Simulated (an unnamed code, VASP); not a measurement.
ZnBr2: VASP beside the unnamed code

Contents of INCAR:

```
PREC = Accurate
ENCUT = 520
EDIFF = 1E-7
ISMEAR = 0
SIGMA = 0.05
LREAL = F
LASPH = T
NELM = 100
ALGO = Fast
ISIF = 2
LWAVE = F
LCHARG = F
LDIPOL = T
IDIPOL = 3
DIPOL = 0.5 0.5 0.388
GGA = PE
IVDW = 12
NBANDS = 35
```

KPOINTS

```
Automatic mesh
0
Gamma
  9 9 1
```

Contents of POSCAR:

```
ZnBr2
1.0
    3.7458927086      0.0000000000      0.0000000000
   -1.8729463543      3.2440382455      0.0000000000
    0.0000000000      0.0000000000     23.4664438400
Zn Br
2 4
Direct
    0.0000000000      0.0000000000      0.2553267551
    1.0000000000      1.5000000000      0.5200972488
    0.3333333333      0.6666666667      0.3188903257
    0.6666666667      0.3333333333      0.1917631845
    0.6666666667      0.8333333333      0.5836608194
    0.3333333333      1.1666666667      0.4565336782
```

Input for the unnamed code:

```yaml
crystal:
  lattice:
    - [3.7458927086, 0.0, 0.0]
    - [-1.8729463543, 3.2440382455, 0.0]
    - [0.0, 0.0, 23.46644384]
  atoms:
    - { symbol: Zn, position: [0.0, 0.0, 0.2553267551] }
    - { symbol: Br, position: [0.3333333333, 0.6666666667, 0.3188903257] }
    - { symbol: Br, position: [0.6666666667, 0.3333333333, 0.1917631845] }
    - { symbol: Zn, position: [1.0, 1.5, 0.5200972488] }
    - { symbol: Br, position: [0.6666666667, 0.8333333333, 0.5836608194] }
    - { symbol: Br, position: [0.3333333333, 1.1666666667, 0.4565336782] }
basis:
  ecutwfc: 420
kpoints:
  mp_grid: { grid: [9, 9, 1] }
hamiltonian:
  xc: pbe
  dispersion: d3bj
scf:
  occupations: { method: gaussian, width: 0.05 }
output:
  forces: true
  eigenvalues: true
efield:
  axis: 3
  dipole_correction: true
  ramp_width: 0.04
```

Alike in both runs: task single point; functional PBE; dispersion D3(BJ); k mesh 9 × 9 × 1; occupations gaussian, width 0.05 eV; no spin polarisation.

```csv
,VASP,unnamed code
version,VASP 6.6.1,unnamed code
potentials or method,"VASP PAW PBE potentials, release 64 (Zn, Br)","scalar-relativistic, plane waves, PAW"
plane-wave cutoff (eV),520,420
valence electrons in the cell,52,52
```

The unnamed code gave:

- gap on the k mesh at the Fermi level (eV): 3.32
- least direct gap on the mesh (eV): 3.38
- rms of the force components (eV/Å): 0.025

Task: Which values does VASP return?

Result: gap on the k mesh at the Fermi level (eV): 3.32; least direct gap on the mesh (eV): 3.38; rms of the force components (eV/Å): 0.020.

Run times:

- unnamed code: 27 s of wall time on 1 thread of an Arm Neoverse V1, started by `dft run input.yaml --threads 1 --pin off --max-ram 3072MiB --backend cpu --events-out ev --progress --plain --runs-dir out`.

Each run was timed once on a host shared with other jobs, which can slow it. A run may also have computed things that aren't shown. The unnamed code was a development build.
